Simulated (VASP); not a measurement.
A 63-atom supercell of MgO (rock salt) holds O vacancy in charge state -1. It is relaxed twice, with the total moment held at 1 and at 3 μB. All values below come from PBE GGA, VASP's PBE PAW potentials (set 64) (plane waves; VASP 6.6.1). Numerical set-up: PREC = Normal, LREAL = Auto, ISYM = 0, NELECT = 251.0, EDIFF = 1E-5, 400 eV cut-off, 1×1×1 Γ-centred mesh, Gaussian smearing of 0.050 eV, potentials Mg O.

The cell is charged, with a uniform compensating background. The supercell is sampled at Γ alone, which is coarse: total energies, pressure and levels can be off, energies of defects by several tenths of an eV.

Question: Which spin state lies lower, and by how much?

Answer: The state with 1 μB lies lower, by 3.39 eV. In it the extra electron isn't bound at the vacancy but spread over the whole cell, as in a conduction-band state, so this isn't the splitting of a localised defect with three trapped electrons.

The cell is a supercell with a defect, built from MgO (rock salt).
